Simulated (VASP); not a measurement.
# BaMnO3 (Pm-3m) in VASP: single point with HSE06

Aim: the single point of BaMnO3 with HSE06.

Everything below comes from runs of VASP 6.6.1. Logs are shortened: lines on timing, memory, paths and dates and some standing lists are left out, and cuts for length are marked.

## Step 1: The crystal as given

It takes space group Pm-3m (No. 221, cubic). Conventional cell: a = 3.939 Å, b = 3.939 Å, c = 3.939 Å, α = 90.00°, β = 90.00°, γ = 90.00°. Around Ba (site symmetry m-3m) lie 12 O at 2.79 Å. Around Mn (site symmetry m-3m) lie 6 O at 1.97 Å. O (site symmetry 4/mmm) is surrounded by 2 Mn at 1.97 Å.

The cell was built by a generator and needn't be a form met in nature.

## Step 2: Single point, HSE06, collinear spin, typed start

POSCAR

```
BaMnO3
1.0
    3.9392750200      0.0000000000      0.0000000000
    0.0000000000      3.9392750200      0.0000000000
    0.0000000000      0.0000000000      3.9392750200
Ba Mn O
1 1 3
Direct
    0.5000000000      0.5000000000      0.5000000000
    0.0000000000      0.0000000000      0.0000000000
    0.5000000000      0.0000000000      0.0000000000
    0.0000000000      0.5000000000      0.0000000000
    0.0000000000      0.0000000000      0.5000000000
```

INCAR.step1

```
ALGO = Normal ; EDIFF = 1E-5
ENCUT = 520 ; GGA = PE
ISIF = 2 ; ISMEAR = -1
ISPIN = 2 ; LASPH = T
LCHARG = F ; LMAXMIX = 4
LORBIT = 11 ; LREAL = F
LWAVE = T ; MAGMOM = 0 2.92 0 0 0
NBANDS = 32 ; NELM = 150
PREC = Accurate ; SIGMA = 0.1
```

INCAR.step2

```
ALGO = Normal ; EDIFF = 1E-7
ENCUT = 520 ; GGA = PE
HFSCREEN = 0.2079 ; ISIF = 2
ISMEAR = -1 ; ISPIN = 2
ISTART = 1 ; LASPH = T
LCHARG = F ; LHFCALC = T
LMAXMIX = 4 ; LORBIT = 11
LREAL = F ; LWAVE = F
MAGMOM = 0 2.92 0 0 0 ; NBANDS = 32
NELM = 150 ; PREC = Accurate
PRECFOCK = Fast ; SIGMA = 0.1
```

KPOINTS

```
k-points
0
Gamma
  3 3 3
```

Potentials or basis: VASP PAW PBE potentials, release 64 (Ba_sv, Mn_pv, O).

Run with:

```console
$ cat potpaw_PBE.64/Ba_sv/POTCAR potpaw_PBE.64/Mn_pv/POTCAR potpaw_PBE.64/O/POTCAR > POTCAR
$ cp INCAR.step1 INCAR
$ mpirun -np 1 vasp_std > vasp.out
$ cp INCAR.step2 INCAR
$ mpirun -np 1 vasp_std > vasp.out
```

OUTCAR:

```text
EDIFF = 1E-7
   ENCUT = 520
   GGA = PE
   HFSCREEN = 0.2079
   ISIF = 2
   ISMEAR = -1
   ISPIN = 2
   ISTART = 1
   LASPH = T
   LHFCALC = T
   LORBIT = 11
   LREAL = F
   NELM = 150
   PREC = Accurate
   PRECFOCK = Fast

 ion  position               nearest neighbor table
   1  0.500  0.500  0.500-   3 2.79   4 2.79   5 2.79   3 2.79   4 2.79   3 2.79   5 2.79   3 2.79
                             4 2.79   5 2.79   4 2.79   5 2.79   2 3.41   2 3.41   2 3.41   2 3.41
   2  0.000  0.000  0.000-   3 1.97   4 1.97   5 1.97   5 1.97   4 1.97   3 1.97   1 3.41   1 3.41
                             1 3.41   1 3.41   1 3.41   1 3.41   1 3.41   1 3.41
   3  0.500  0.000  0.000-   2 1.97   2 1.97   1 2.79   1 2.79   1 2.79   1 2.79
   4  0.000  0.500  0.000-   2 1.97   2 1.97   1 2.79   1 2.79   1 2.79   1 2.79
   5  0.000  0.000  0.500-   2 1.97   2 1.97   1 2.79   1 2.79   1 2.79   1 2.79

  LATTYP: Found a simple cubic cell.
 ALAT       =     3.9392750200

  Lattice vectors:

 A1 = (   3.9392750200,   0.0000000000,   0.0000000000)
 A2 = (   0.0000000000,   3.9392750200,   0.0000000000)
 A3 = (   0.0000000000,   0.0000000000,   3.9392750200)

Analysis of symmetry for initial positions (statically):
=====================================================================
 Subroutine PRICEL returns:
 Original cell was already a primitive cell.

 Routine SETGRP: Setting up the symmetry group for a
 simple cubic supercell.

 Subroutine GETGRP returns: Found 48 space group operations
 (whereof 48 operations were pure point group operations)
 out of a pool of 48 trial point group operations.

The static configuration has the point symmetry O_h .

Analysis of symmetry for dynamics (positions and initial velocities):
=====================================================================
 Subroutine PRICEL returns:
 Original cell was already a primitive cell.

 Routine SETGRP: Setting up the symmetry group for a
 simple cubic supercell.

 Subroutine GETGRP returns: Found 48 space group operations
 (whereof 48 operations were pure point group operations)
 out of a pool of 48 trial point group operations.

The dynamic configuration has the point symmetry O_h .

Analysis of structural, dynamic, and magnetic symmetry:
=====================================================================
 Subroutine PRICEL returns:
 Original cell was already a primitive cell.

 Routine SETGRP: Setting up the symmetry group for a
 simple cubic supercell.

 Subroutine GETGRP returns: Found 48 space group operations
 (whereof 48 operations were pure point group operations)
 out of a pool of 48 trial point group operations.

The overall configuration has the point symmetry O_h .

 Subroutine INISYM returns: Found 48 space group operations
 (whereof 48 operations are pure point group operations),
 and found     1 'primitive' translations

----------------------------------------------------------------------------------------

                                     Primitive cell

  volume of cell :      61.1292

  direct lattice vectors                    reciprocal lattice vectors
     3.939275020  0.000000000  0.000000000     0.253853817  0.000000000  0.000000000
     0.000000000  3.939275020  0.000000000     0.000000000  0.253853817  0.000000000
     0.000000000  0.000000000  3.939275020     0.000000000  0.000000000  0.253853817

  length of vectors
     3.939275020  3.939275020  3.939275020     0.253853817  0.253853817  0.253853817

  position of ions in fractional coordinates (direct lattice)
     0.500000000  0.500000000  0.500000000
     0.000000000  0.000000000  0.000000000
     0.500000000  0.000000000  0.000000000
     0.000000000  0.500000000  0.000000000
     0.000000000  0.000000000  0.500000000

  ion indices of the primitive-cell ions
   primitive index   ion index
                 1           1
[... 33 lines left out ...]
  0.000000  0.000000  0.000000      1.000000
  0.333333  0.000000  0.000000      6.000000
  0.333333  0.333333  0.000000     12.000000
  0.333333  0.333333  0.333333      8.000000
   k-points           NKPTS =      4   k-points in BZ     NKDIM =     27   number of bands    NBANDS=     32
   number of dos      NEDOS =    301   number of ions     NIONS =      5
   total plane-waves  NPLWV =  27000
   dimension x,y,z NGX =    30 NGY =   30 NGZ =   30
   dimension x,y,z NGXF=    60 NGYF=   60 NGZF=   60
   ions per type =               1   1   3
   NGX,Y,Z   is equivalent  to a cutoff of  12.66, 12.66, 12.66 a.u.
   NGXF,Y,Z  is equivalent  to a cutoff of  25.32, 25.32, 25.32 a.u.
 SYSTEM =  unknown system
   PREC   = accura    normal or accurate (medium, high low for compatibility)
   ISTART =      1    job   : 0-new  1-cont  2-samecut
   ICHARG =      0    charge: 1-file 2-atom 10-const
   ISPIN  =      2    spin polarized calculation?
   LNONCOLLINEAR =      F non collinear calculations
   LSORBIT =      F    spin-orbit coupling
   LASPH  =      T    aspherical Exc in radial PAW
   ENCUT  =  520.0 eV  38.22 Ry    6.18 a.u.   7.32  7.32  7.32*2*pi/ulx,y,z
   NELM   =    150;   NELMIN=  2; NELMDL=  0     # of ELM steps
   EDIFF  = 0.1E-06   stopping-criterion for ELM
   LREAL  =      F    real-space projection
   EDIFFG = 0.1E-05   stopping-criterion for IOM
   NSW    =      0    number of steps for IOM
   IBRION =     -1    ionic relax: 0-MD 1-quasi-New 2-CG
   NFREE  =      0    steps in history (QN), initial steepest desc. (CG)
   ISIF   =      2    stress and relaxation
   ISYM   =      3    0-nonsym 1-usesym 2-fastsym
   POTIM  = 0.5000    time-step for ionic-motion
   TEBEG  =    0.0;   TEEND  =   0.0 temperature during run
   PSTRESS=    0.0 pullay stress
   NELECT =      41.0000    total number of electrons
   NUPDOWN=      -1.0000    fix difference up-down
   EMIN   =  10.00;   EMAX   =-10.00  energy-range for DOS
   EFERMI =   0.00;   METHOD = LEGACY
   ISMEAR =    -1;   SIGMA  =   0.10  broadening in eV -4-tet -1-fermi 0-gaus
   EFERMI_NEDOS =   21; number of points for ismear=-14 and -15
   IALGO  =     38    algorithm
   IMIX   =      1    mixing-type and parameters
     AMIX     =   0.40;   BMIX     =  1.00
     AMIX_MAG =   1.60;   BMIX_MAG =  1.00
  volume/ion in A,a.u.               =      12.23        82.50
  Fermi-wavevector in a.u.,A,eV,Ry     =   1.433023  2.708021 27.940309  2.053555
  Thomas-Fermi vector in A             =   2.552587
   LORBIT       =     11    0 simple, 1 ext, 2 COOP (PROOUT), +10 PAW based schemes
   GGA     = PE    functional components
   LHFCALC =     T    Hartree Fock is set to
   PRECFOCK=fast      Normal, Fast or Accurate (Low or Medium for compatibility)
   ENCUT4O =  -1.0   cutoff for four orbital integrals eV
   NKREDX  =     1    reduce k-point grid by
   NKREDY  =     1    reduce k-point grid by
   NKREDZ  =     1    reduce k-point grid by
   AEXX    =    0.2500 exact exchange contribution
   HFSCREEN=    0.2079 screening length (either q_TF or 0.3 A-1)
   HFSCREENC=   0.2079 screening length for correlation (either q_TF or 0.3 A-1)
   ENCUTFOCK=  -1.0 apply spherical cutoff to Coloumb kernel
   IVDW    =     0    specifies the selected vdW correction
   LEPSILON=     F    determine dielectric tensor
   LRPA    =     F    only Hartree local field effects (RPA)
 spin polarized calculation
  energy-cutoff  :      520.00
  volume of cell :       61.13
 maximum number of plane-waves:      1662
 NGX is ok and might be reduce to    30
  NGX = 16; NGY = 16; NGZ = 16

 number of electron      40.9999979 magnetization       3.5698975

 Free energy of the ion-electron system (eV)
  ---------------------------------------------------
  ext. energy  EPLUGINS =         0.00000000
  ---------------------------------------------------
  free energy    TOTEN  =       -46.04356570 eV

  energy without entropy =      -45.97931482  energy(sigma->0) =      -46.01144026

 E-fermi :   2.6096     XC(G=0):  -9.4309

 val. band max:        2.5261685293   @ k =   0.3333   0.3333   0.3333
 cond. band min:       2.6475704167   @ k =   0.0000   0.0000   0.0000
 fundamental gap:      0.1214018874
 Fermi energy:         2.6096421492

 spin component 1

 k-point     1 :       0.0000    0.0000    0.0000
  band No.  band energies     occupation
      1     -51.7695      1.00000
      2     -51.7695      1.00000
      3     -51.7695      1.00000
      4     -23.3923      1.00000
      5     -16.5071      1.00000
      6     -15.5368      1.00000
[... 129 lines left out ...]
     31      18.0348      0.00000
     32      19.3899      0.00000
 Fermi energy:         2.6096421492

 spin component 2

 k-point     1 :       0.0000    0.0000    0.0000
  band No.  band energies     occupation
      1     -46.8198      1.00000
      2     -46.8198      1.00000
      3     -46.8198      1.00000
      4     -23.3787      1.00000
      5     -16.2817      1.00000
      6     -15.2466      1.00000
[... 129 lines left out ...]
     31      18.6348      0.00000
     32      19.6956      0.00000

------------------------ aborting loop because EDIFF is reached ----------------------------------------

  FORCE on cell =-STRESS in cart. coord.  units (eV):
  Direction    XX          YY          ZZ          XY          YZ          ZX
  --------------------------------------------------------------------------------------
  -------------------------------------------------------------------------------------
  Total       -0.0901796     -0.0901796     -0.0901796     -0.0000000     -0.0000000      0.0000000
  in kB       -2.3635788     -2.3635788     -2.3635788     -0.0000000     -0.0000000      0.0000000
  external PRESSURE =      -2.3635788 kB  Pullay stress =       0.0000000 kB

 VOLUME and BASIS-vectors are now :
 -----------------------------------------------------------------------------
  energy-cutoff  :      520.00
  volume of cell :       61.13
      direct lattice vectors                 reciprocal lattice vectors
     3.939275020  0.000000000  0.000000000     0.253853817  0.000000000  0.000000000
     0.000000000  3.939275020  0.000000000     0.000000000  0.253853817  0.000000000
     0.000000000  0.000000000  3.939275020     0.000000000  0.000000000  0.253853817

 POSITION                                       TOTAL-FORCE (eV/Angst)
 -----------------------------------------------------------------------------------
      1.96964      1.96964      1.96964         0.000000      0.000000      0.000000
      0.00000      0.00000      0.00000         0.000000      0.000000      0.000000
      1.96964      0.00000      0.00000         0.000000      0.000000      0.000000
      0.00000      1.96964      0.00000         0.000000      0.000000      0.000000
      0.00000      0.00000      1.96964         0.000000      0.000000      0.000000
 -----------------------------------------------------------------------------------
    total drift:                               -0.000005     -0.000001     -0.000006

  FREE ENERGIE OF THE ION-ELECTRON SYSTEM (eV)
  ---------------------------------------------------
  free  energy   TOTEN  =       -46.0435657032 eV

  energy  without entropy=      -45.9793148190  energy(sigma->0) =      -46.01144026

 total charge

# of ion       s       p       d       tot
------------------------------------------
    1        2.008   5.663   0.318   7.989
    2        0.296   6.380   4.733  11.409
    3        1.565   3.464   0.000   5.029
    4        1.565   3.464   0.000   5.029
    5        1.565   3.464   0.000   5.029
--------------------------------------------------
tot          7.000  22.435   5.050  34.486

 magnetization (x)

# of ion       s       p       d       tot
------------------------------------------
    1       -0.001   0.007  -0.006  -0.000
    2       -0.001   0.016   3.188   3.204
    3        0.003   0.084   0.000   0.087
    4        0.003   0.084   0.000   0.087
    5        0.003   0.084   0.000   0.087
--------------------------------------------------
tot          0.007   0.276   3.182   3.464
```

It took 8.1 min on 1 thread of Intel Xeon Platinum 8488C (Sapphire Rapids), shared host; peak memory 0.29 GiB.

What came out:

- Free energy: -46.0436 eV
- Pressure: -0.2 GPa
- Band gap on the k mesh: none (metal or under the smearing width)
- Net moment: 3.57 μB per cell
- Site moments: Ba -0.00; Mn +3.20; O +0.09 μB
- Valence electrons inside the program's atomic spheres: Ba 7.99; Mn 11.41; O 5.03

Caveat: the k mesh is coarse (spacing up to 0.53 Å⁻¹), so the values aren't converged, least of all with exact exchange; the PAW data sets were made with another functional, which shifts forces and pressure a little; a cell with one magnetic atom can't hold antiferromagnetic order, which such compounds often take.
